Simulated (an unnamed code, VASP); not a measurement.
# Cross-check of TeWS (2H-WSTe, 1 layer) between VASP and the unnamed code, part 2 of 2

One calculation is typed for both programs; each brings its own data sets. How far apart do they land? Of the first pair: The structure shown is the start of the unnamed-code relaxation below; VASP solves that cell, so the two are compared at the walk's first step.

VASP 6.6.1 and the unnamed code.

So far: Set-up; the unnamed code: relaxation, PBE; VASP: single point, PBE, start cell, pair 1.

### 3. VASP: single point, PBE, start cell, pair 1 (continued)

Level of this step: PBE, no spin polarisation; plane waves and PAW (Te, W, S) (VASP).

Numbers of over 12 decimals in the logs are rounded to 6 here.

Parts of OUTCAR (step 3):

```text
ion  position               nearest neighbor table
   1  0.333  0.667  0.401-   2 2.86   2 2.86   2 2.86
   2  0.000  0.000  0.513-   3 2.53   3 2.53   3 2.53   1 2.86   1 2.86   1 2.86
   3  0.333  0.667  0.599-   2 2.53   2 2.53   2 2.53

  LATTYP: Found a hexagonal cell.
 ALAT       =     3.3650000000
 C/A-ratio  =     5.5612630015

 Subroutine GETGRP returns: Found  6 space group operations
 (whereof  6 operations were pure point group operations)

The static configuration has the point symmetry C_3v.

 Found     19 irreducible k-points:

   k-points           NKPTS =     19   k-points in BZ     NKDIM =     19   number of bands    NBANDS=     15

   dimension x,y,z NGX =    28 NGY =   28 NGZ =  140
   dimension x,y,z NGXF=    56 NGYF=   56 NGZF=  280

   ENCUT  =  520.0 eV  38.22 Ry    6.18 a.u.   6.26  6.26 34.79*2*pi/ulx,y,z

   NELECT =      18.0000    total number of electrons

 k-points in reciprocal lattice and weights: Automatic mesh
   0.00000000  0.00000000  0.00000000       0.007
   0.08333333  0.00000000  0.00000000       0.042
   0.16666667  0.00000000  0.00000000       0.042
   0.25000000  0.00000000  0.00000000       0.042
   0.33333333  0.00000000  0.00000000       0.042
   0.41666667  0.00000000  0.00000000       0.042
   0.50000000  0.00000000  0.00000000       0.021
   0.08333333  0.08333333  0.00000000       0.042
   0.16666667  0.08333333  0.00000000       0.083
[...]
0.33333333  0.25000000  0.00000000       0.083
   0.33333333  0.33333333  0.00000000       0.014

 dipolmoment           0.000000      0.000000      0.081194 electrons x Angstroem

 average (electrostatic) potential at core
       1 -95.3770       2 -46.9292       3 -92.3862

 E-fermi :  -0.5083

 k-point     1 :       0.0000    0.0000    0.0000
  band No.  band energies     occupation
    ...
      5      -3.0782      2.00000
      6      -3.0782      2.00000
      7      -1.3139      2.00000
      8      -1.3139      2.00000
      9      -1.2241      2.00000
     10       1.5675      0.00000
     11       1.5675      0.00000
     12       2.4498      0.00000
     13       2.5626      0.00000
     14       2.5626      0.00000
    ...

 k-point     2 :       0.0833    0.0000    0.0000
  band No.  band energies     occupation
    ...
      5      -3.2077      2.00000
      6      -3.0500      2.00000
      7      -1.5905      2.00000
      8      -1.3937      2.00000
      9      -1.1841      2.00000
     10       1.4191      0.00000
     11       1.6019      0.00000
     12       1.8926      0.00000
     13       2.4644      0.00000
     14       2.6718      0.00000
    ...

 k-point     3 :       0.1667    0.0000    0.0000
  band No.  band energies     occupation
    ...
      5      -3.4384      2.00000
      6      -3.0299      2.00000
      7      -2.2254      2.00000
      8      -1.5025      2.00000
      9      -1.3427      2.00000
     10       0.7620      0.00000
     11       1.5048      0.00000
     12       1.5086      0.00000
     13       2.4096      0.00000
     14       3.0337      0.00000
    ...

  Total       -2.8549302     -2.8549292     -7.8392515     -0.0000000     -0.0000000      0.0000000
  in kB      -24.9256719    -24.9256636    -68.4425182     -0.0000000     -0.0000000      0.0000000
  external PRESSURE =     -39.4312846 kB  Pullay stress =       0.0000000 kB

  energy-cutoff  :      520.00
  volume of cell :      183.51
      direct lattice vectors                 reciprocal lattice vectors
     3.365000000  0.000000000  0.000000000     0.297176820  0.171575146  0.000000000
    -1.682500000  2.914175000  0.000000000     0.000000000  0.343150291  0.000000000
     0.000000000  0.000000000 18.713650000     0.000000000  0.000000000  0.053436930

 POSITION                                       TOTAL-FORCE (eV/Angst)
 -----------------------------------------------------------------------------------
      0.00000      1.94278      7.50000        -0.000000      0.000000      2.111466
      0.00000      0.00000      9.59613        -0.000000     -0.000000     -0.010577
      0.00000      1.94278     11.21365         0.000000     -0.000000     -2.100889
 -----------------------------------------------------------------------------------
    total drift:                               -0.000000     -0.000554     -0.000218

  FREE ENERGIE OF THE ION-ELECTRON SYSTEM (eV)
  ---------------------------------------------------
  free  energy   TOTEN  =       -20.9983028600 eV

  energy  without entropy=      -20.9983013774  energy(sigma->0) =      -20.99830212

 vacuum level on the upper side and lower side of the slab         4.800         3.302

 total charge
# of ion       s       p       d       tot
------------------------------------------
    1        1.388   1.940   0.059   3.387
    2        0.480   0.499   3.946   4.925
    3        1.359   2.280   0.000   3.638
--------------------------------------------------
tot          3.227   4.718   4.005  11.951

[... 3 further parts left out ...]
```

### 4. Differences

Known differences besides the potentials themselves: the data sets hold 36 valence electrons in the unnamed code (on its default PAW (the set named soft_2) files) and 18 in VASP; the cutoff is 420 eV in the unnamed code and 520 eV in VASP. Total energies have different zeros and are not compared.

Forces (eV/Å; atoms numbered as in POSCAR):

| atom | unnamed code x, y, z | VASP x, y, z |
| --- | --- | --- |
| Te1 | 0.000, 0.000, 2.041 | 0.000, 0.000, 2.111 |
| W2 | 0.000, 0.000, -0.030 | 0.000, 0.000, -0.011 |
| S3 | 0.000, 0.000, -2.011 | 0.000, 0.000, -2.101 |

The forces differ by 38 meV/Å r.m.s., which is 3.9 % of the r.m.s. force of 0.993 eV/Å (both taken over all components). Where the cell holds vacuum, a pressure given here is an average over it and none of the material.

### 5. The unnamed code: relaxation, PBE

This run makes the geometry at which the two programs are then compared.

The structure compared here is the end of the unnamed-code relaxation.

This is the run of step 2 again, met here at its other cell.

### 6. VASP: single point, PBE, cell relaxed in part, pair 2

The same cell, functional, mesh and smearing now go to VASP, with its own data sets.

The input, INCAR:

```
SYSTEM = TeWS
PREC = Accurate
ENCUT = 600
EDIFF = 1E-06
NELM = 120
ISMEAR = -1
SIGMA = 0.05
LREAL = .FALSE.
ALGO = Normal
GGA = PE
NBANDS = 15
LASPH = .TRUE.
LORBIT = 11
LWAVE = .FALSE.
LCHARG = .FALSE.
ISIF = 2
LDIPOL = .TRUE.
IDIPOL = 3
DIPOL = 0.5 0.5 0.505
LVHAR = .TRUE.
GGA_COMPAT = .FALSE.
EFERMI = MIDGAP
NELMDL = -8
```

The input, POSCAR:

```
TeWS
1.0
    3.3664684208      0.0000000000      0.0000000000
   -1.6832342104      2.9154471734      0.0000000000
    0.0000000000      0.0000000000     18.7136501912
Te W S
1 1 1
Direct
    0.3333333333      0.6666666667      0.4097887272
    0.0000000000      0.0000000000      0.5119413336
    0.3333333333      0.6666666667      0.5910575906
```

The input, KPOINTS:

```
Automatic mesh
0
Gamma
12 12 1
0 0 0
```

The projector-augmented-wave data sets are Te, W and S (PBE family, release 64).

Started as:

```sh
mpirun -np 1 vasp_std
```

What it wrote:

```text
[... set-up lines as in an earlier step ...]
 entering main loop
       N       E                     dE             d eps       ncg     rms          rms(c)
DAV:   1     0.117742692920E+03    0.11774E+03   -0.66244E+03   570   0.999E+02
DAV:   2    -0.938267917346E+01   -0.12713E+03   -0.11754E+03   908   0.179E+02
DAV:   3    -0.222531716298E+02   -0.12870E+02   -0.12717E+02   801   0.636E+01
DAV:   4    -0.225608528063E+02   -0.30768E+00   -0.30656E+00   747   0.119E+01
[...]
DAV:  24    -0.213754359494E+02   -0.11645E-04   -0.89134E-07   592   0.283E-03    0.218E-03
DAV:  25    -0.213754391600E+02   -0.32106E-05   -0.11978E-07   593   0.142E-03    0.153E-03
DAV:  26    -0.213754399203E+02   -0.76036E-06   -0.20090E-08   593   0.793E-04
   1 F= -.21375440E+02 E0= -.21375440E+02  d E =-.430979E-06
```

OUTCAR, selected parts (step 6):

```text
  Total       -0.2231685     -0.2231685     -0.2573740     -0.0000000      0.0000000      0.0000000
  in kB       -1.9467283     -1.9467283     -2.2451066     -0.0000000      0.0000000      0.0000000
  external PRESSURE =      -2.0461877 kB  Pullay stress =       0.0000000 kB

 POSITION                                       TOTAL-FORCE (eV/Angst)
 -----------------------------------------------------------------------------------
     -0.00000      1.94363      7.66864         0.000000      0.000000      0.078479
      0.00000      0.00000      9.58029         0.000000      0.000000     -0.008874
     -0.00000      1.94363     11.06084        -0.000000     -0.000000     -0.069605
 -----------------------------------------------------------------------------------
    total drift:                                0.000000     -0.000000     -0.000140

  FREE ENERGIE OF THE ION-ELECTRON SYSTEM (eV)
  ---------------------------------------------------
  free  energy   TOTEN  =       -21.3754399203 eV

  energy  without entropy=      -21.3754394893  energy(sigma->0) =      -21.37543970

[... 1 part as in an earlier step ...]

[... 2 further parts left out ...]
[key lines of the parts left out:]
E-fermi :  -0.3034
```

### 7. Comparison

What differs besides the data sets and the points named for the pairs above, as far as they apply: the data sets hold 36 valence electrons in the unnamed code (on its default PAW (the set named soft_2) files) and 18 in VASP; the cutoff is 420 eV in the unnamed code and 600 eV in VASP; the unnamed code's pressure holds a Pulay correction, VASP's none. Total energies have different zeros and are not compared.

Compared:

| quantity | unnamed code | VASP | difference |
| --- | --- | --- | --- |
| pressure (GPa) | 0.00 | -0.20 | +0.21 |
| gap on the k mesh (eV) | 1.217 | 1.214 | +0.003 |

Forces (eV/Å; atoms numbered as in POSCAR):

| atom | unnamed code x, y, z | VASP x, y, z |
| --- | --- | --- |
| Te1 | 0.000, 0.000, 0.002 | 0.000, 0.000, 0.078 |
| W2 | 0.000, 0.000, 0.000 | 0.000, 0.000, -0.009 |
| S3 | 0.000, 0.000, -0.002 | 0.000, 0.000, -0.070 |

The forces differ by 34 meV/Å r.m.s., where the r.m.s. force is 0.001 eV/Å in the unnamed code and 0.035 eV/Å in VASP: the atoms lie near their places of rest in the unnamed code, so a percentage would say little (all taken over all components). A gap on the mesh is an upper bound, since the band edges may lie between its points; neither run holds spin-orbit coupling, which can move the band edges of a compound of W. Where the cell holds vacuum, a pressure given here is an average over it and none of the material.

### 8. What came out

- r.m.s. force difference (single point, PBE, start cell, pair 1): 3.9 % of the r.m.s. force
- r.m.s. force difference (single point, PBE, cell relaxed in part, pair 2): 34 meV/Å

What this shows: The r.m.s. force difference is 34 meV/Å (single point, PBE, cell relaxed in part, pair 2), beyond the 12 meV/Å picked in this series as the mark of a large difference. The data sets hold unlike numbers of valence electrons (36 in the unnamed code and 18 in VASP), so part of the differences may come from the potentials. What causes the difference of the single point, PBE, start cell, pair 1 pair stays open here. What causes the difference of the single point, PBE, cell relaxed in part, pair 2 pair stays open here. Such differences can come from data sets, numerical settings and the points named under the comparisons, not from the functional's error against experiment.

[Lines on the potential files, build, host, timing and source positions are cut from VASP's logs without a mark.]

[Logs are printed without paths, hosts, clocks, repeated set-up lines and the standing remarks that a program may print on its own settings, such as how far it seeks lower states.]

[Hosts, paths, dates, database ids (printed as entryN), source tags and the programs' standing remarks are cut or masked in the printed files.]

[VASP runs that did not converge can be left out without a line of their own.]
